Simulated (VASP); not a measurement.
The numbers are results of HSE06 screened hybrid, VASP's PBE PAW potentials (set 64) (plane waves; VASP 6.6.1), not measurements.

A VASP calculation is set up with these files.

**INCAR**
```
! general
SYSTEM   = In32P31
PREC     = Normal
ENCUT    = 400   ! plane-wave cut-off (eV)
LREAL    = Auto   ! projection in real space or not
LASPH    = .TRUE.   ! aspherical one-centre terms
ISYM     = 0
NELECT   = 253.0

! electronic loop
EDIFF    = 1E-5
NELM     = 50
NELMIN   = 4
ALGO     = Normal   ! blocked Davidson
LMAXMIX  = 4   ! l cut-off of mixed one-centre charges

! smearing
ISMEAR   = 0
SIGMA    = 0.05   ! width (eV)

! functional
GGA      = PE
LHFCALC  = .TRUE.
AEXX     = 0.25
HFSCREEN = 0.2
PRECFOCK = Fast

! spin
ISPIN    = 2   ! spin-polarised
MAGMOM   = 63*0.0476
NUPDOWN  = 3

! ions
ISIF     = 0

! output
LWAVE    = .FALSE.
LCHARG   = .FALSE.
LORBIT   = 10
```

File KPOINTS:
```
Automatic mesh
0
Gamma
1 1 1
0 0 0
```

### POSCAR
```
In32P31
1
   11.9995217332     0.0000000000     0.0000000000
    0.0000000000    11.9995217332     0.0000000000
    0.0000000000     0.0000000000    11.9995217332
In P
32 31
Direct
  0.5005365396   0.0004403797   0.0030911417
  0.7498901402   0.2479954081   0.9990491320
  0.7488547993   0.0030742345   0.2511962794
  0.9997600200   0.9992817610   0.9999302434
  0.2496168158   0.2495088222   0.0006236546
  0.5003512267   0.5015705345   0.9991306869
  0.7486236193   0.7490054829   0.0029924821
  0.2533267856   0.0010534090   0.2507012339
  0.5099610275   0.2722974949   0.2577927317
  0.7410001761   0.4768971645   0.2589472369
  0.5010979115   0.0030609931   0.4983440322
  0.7390043125   0.2743432763   0.4923291701
  0.7488811143   0.0013765877   0.7465551095
  0.0000711316   0.5004785864   0.0007999980
  0.2507208803   0.7502005057   0.0008604504
  0.9998911716   0.2481832759   0.2507882533
  0.2505672047   0.5012538859   0.2510564819
  0.5021094001   0.7452508731   0.2523244944
  0.9965063260   0.0016508382   0.4984373944
  0.2500193828   0.2483219210   0.4989552535
  0.5111458419   0.4765105262   0.4940996503
  0.7493875509   0.7472095245   0.4986714800
  0.2499677483   0.9995107475   0.7493168979
  0.4997786422   0.2478872373   0.7514729344
  0.7502264085   0.5017720532   0.7516265852
  0.9966395543   0.7486834792   0.2508014094
  0.0006163796   0.5015037819   0.4990668495
  0.2532369539   0.7487349717   0.4982263795
  0.9996284606   0.2493086893   0.7486268624
  0.2503297006   0.5007854470   0.7492941192
  0.5007274300   0.7492532754   0.7468568621
  0.9999327350   0.7505031620   0.7494574509
  0.6232685799   0.1295185977   0.1282781516
  0.8773643355   0.3707816667   0.1223018845
  0.8691119587   0.1314481832   0.3778613492
  0.1257208354   0.1234507358   0.1255881558
  0.3726660461   0.3788493769   0.1222349497
  0.6272526985   0.6192034077   0.1289157583
  0.8734234743   0.8765062316   0.1263627838
  0.3796062767   0.1303340212   0.3721789199
  0.8707614266   0.6195791519   0.3727245445
  0.6261820449   0.1303811579   0.6209547901
  0.8772094830   0.3796127536   0.6274375014
  0.8749947840   0.1235064464   0.8731974207
  0.1244197249   0.6260053893   0.1261522141
  0.3772799894   0.8724095308   0.1275241513
  0.1251047596   0.3745761360   0.3746765584
  0.3807910692   0.6180208581   0.3787720262
  0.6254768193   0.8749158789   0.3750307663
  0.1239548357   0.1237055130   0.6238891110
  0.3725158575   0.3704511193   0.6279426857
  0.6240942183   0.6204331843   0.6218889384
  0.8736618802   0.8738474605   0.6234768779
  0.3746700725   0.1232883654   0.8768498794
  0.6251190459   0.3745930313   0.8750230843
  0.8752309134   0.6267147165   0.8767792983
  0.1246876905   0.8751887312   0.3743589123
  0.1262210599   0.6264089566   0.6240894718
  0.3763188200   0.8765843236   0.6230692091
  0.1246408210   0.3750775253   0.8743219223
  0.3754014456   0.6263507345   0.8736364379
  0.6247336168   0.8753283683   0.8745819862
  0.1255630250   0.8745631164   0.8752093183
```

POTCAR, in this order: In P (PBE.64 set). Program: vasp_gam. Read from the step before: WAVECAR.

The resulting files:

OSZICAR:
```
       N       E                     dE             d eps       ncg     rms          rms(c)
DAV:   1    -0.297926749250E+03   -0.29793E+03   -0.14696E+01   636   0.707E+00    0.121E+01
DAV:   2    -0.298089850732E+03   -0.16310E+00   -0.74620E-01   765   0.136E+00    0.824E+00
DAV:   3    -0.298056209208E+03    0.33642E-01   -0.32261E-02   738   0.296E-01    0.482E+00
DAV:   4    -0.298039224098E+03    0.16985E-01   -0.11047E-02   735   0.157E-01    0.266E+00
DAV:   5    -0.298033212125E+03    0.60120E-02   -0.41412E-03   735   0.918E-02    0.141E+00
DAV:   6    -0.298031021725E+03    0.21904E-02   -0.10265E-03   741   0.484E-02    0.749E-01
DAV:   7    -0.298030220521E+03    0.80120E-03   -0.33915E-04   759   0.295E-02    0.390E-01
DAV:   8    -0.298029943274E+03    0.27725E-03   -0.12809E-04   735   0.189E-02    0.198E-01
DAV:   9    -0.298029852652E+03    0.90621E-04   -0.44595E-05   582   0.115E-02    0.101E-01
DAV:  10    -0.298029825408E+03    0.27245E-04   -0.19351E-05   468   0.807E-03    0.475E-02
DAV:  11    -0.298029818727E+03    0.66805E-05   -0.81360E-06   366   0.510E-03
   1 F= -.29802982E+03 E0= -.29802982E+03  d E =-.428995E-11  mag=     3.0000
```

OUTCAR:
```
------------------------ aborting loop because EDIFF is reached ----------------------------------------
  volume of cell :     1727.79
      direct lattice vectors                 reciprocal lattice vectors
    11.999521733  0.000000000  0.000000000     0.083336655  0.000000000  0.000000000
     0.000000000 11.999521733  0.000000000     0.000000000  0.083336655  0.000000000
     0.000000000  0.000000000 11.999521733     0.000000000  0.000000000  0.083336655
  FREE ENERGIE OF THE ION-ELECTRON SYSTEM (eV)
  ---------------------------------------------------
  free  energy   TOTEN  =      -298.0298187271 eV

  energy  without entropy=     -298.0298187271  energy(sigma->0) =     -298.02981873

  exchange ACFDT corr.  =         0.00000000  see jH, gK, PRB 81, 115126

 total charge

# of ion       s       p       d       tot
------------------------------------------
    1        1.186   1.402   0.232   2.820
    2        1.190   1.434   0.240   2.864
    3        1.188   1.424   0.237   2.849
    4        1.189   1.417   0.235   2.841
    5        1.185   1.420   0.237   2.842
    6        1.190   1.433   0.239   2.862
    7        1.186   1.397   0.231   2.815
    8        1.186   1.400   0.232   2.817
    9        1.263   1.111   0.154   2.528
   10        1.259   1.113   0.155   2.527
   11        1.188   1.423   0.237   2.848
   12        1.249   1.112   0.157   2.518
   13        1.186   1.400   0.232   2.818
   14        1.185   1.420   0.237   2.843
   15        1.189   1.417   0.236   2.842
   16        1.190   1.431   0.238   2.859
   17        1.189   1.430   0.238   2.858
   18        1.188   1.422   0.237   2.846
   19        1.186   1.395   0.231   2.812
   20        1.189   1.432   0.239   2.861
   21        1.253   1.117   0.157   2.527
   22        1.188   1.425   0.238   2.851
   23        1.189   1.416   0.235   2.840
   24        1.190   1.435   0.240   2.865
   25        1.190   1.435   0.240   2.864
   26        1.186   1.402   0.232   2.820
   27        1.189   1.432   0.239   2.860
   28        1.186   1.393   0.230   2.809
   29        1.185   1.422   0.238   2.845
   30        1.185   1.422   0.238   2.845
   31        1.186   1.402   0.232   2.821
   32        1.189   1.415   0.235   2.839
   33        1.036   1.468   0.000   2.504
   34        1.032   1.484   0.000   2.516
   35        1.037   1.464   0.000   2.501
   36        1.030   1.487   0.000   2.517
   37        1.032   1.483   0.000   2.516
   38        1.036   1.467   0.000   2.504
   39        1.030   1.485   0.000   2.515
   40        1.036   1.467   0.000   2.503
   41        1.036   1.467   0.000   2.504
   42        1.036   1.467   0.000   2.503
   43        1.032   1.484   0.000   2.516
   44        1.030   1.487   0.000   2.517
   45        1.030   1.486   0.000   2.517
   46        1.030   1.484   0.000   2.514
   47        1.034   1.484   0.000   2.518
   48        1.037   1.464   0.000   2.501
   49        1.034   1.484   0.000   2.518
   50        1.030   1.487   0.000   2.518
   51        1.032   1.484   0.000   2.516
   52        1.036   1.468   0.000   2.504
   53        1.030   1.485   0.000   2.516
   54        1.030   1.487   0.000   2.517
   55        1.034   1.484   0.000   2.518
   56        1.030   1.487   0.000   2.517
   57        1.034   1.469   0.000   2.503
   58        1.030   1.487   0.000   2.517
   59        1.030   1.485   0.000   2.515
   60        1.032   1.480   0.000   2.513
   61        1.030   1.487   0.000   2.517
   62        1.034   1.470   0.000   2.504
   63        1.034   1.485   0.000   2.519
--------------------------------------------------
tot         70.297  90.008   7.226 167.532

 magnetization (x)

# of ion       s       p       d       tot
------------------------------------------
    1        0.007   0.006   0.002   0.015
    2        0.019  -0.001   0.000   0.018
    3        0.019   0.000   0.001   0.021
    4        0.017   0.000  -0.000   0.017
    5        0.004   0.009   0.004   0.018
    6        0.019  -0.002   0.000   0.018
    7        0.006   0.006   0.002   0.014
    8        0.006   0.007   0.002   0.015
    9        0.113   0.103   0.008   0.224
   10        0.106   0.098   0.009   0.213
   11        0.019   0.000   0.001   0.021
   12        0.090   0.087   0.010   0.187
   13        0.006   0.005   0.002   0.013
   14        0.004   0.009   0.004   0.017
   15        0.017   0.000  -0.000   0.017
   16        0.020  -0.002   0.000   0.018
   17        0.020  -0.002   0.000   0.018
   18        0.020   0.000   0.001   0.021
   19        0.006   0.005   0.002   0.013
   20        0.019  -0.002   0.000   0.018
   21        0.096   0.093   0.009   0.199
   22        0.019   0.000   0.001   0.021
...
```
(Selected blocks of OUTCAR.)

The cell is charged, with a uniform compensating background. The supercell is sampled at Γ alone, which is coarse: total energies, pressure and levels can be off, energies of defects by several tenths of an eV.

The cell is a supercell with a defect, built from InP (zinc blende): vac_P (a missing P atom), charge -2. NUPDOWN holds the total moment at 3 μB, a high-spin state; the low-spin state with 1 μB isn't compared here, so this needn't be the ground state. The In atoms away from the vacancy all carry small total moments (0.013 to 0.021 μB each in the rows shown), so part of the spin is spread over the cell. This suggests that a state like the host's conduction-band edge is partly filled, in which case the energy isn't that of a localised -2 state. The cell's shape comes from a PBE relaxation.
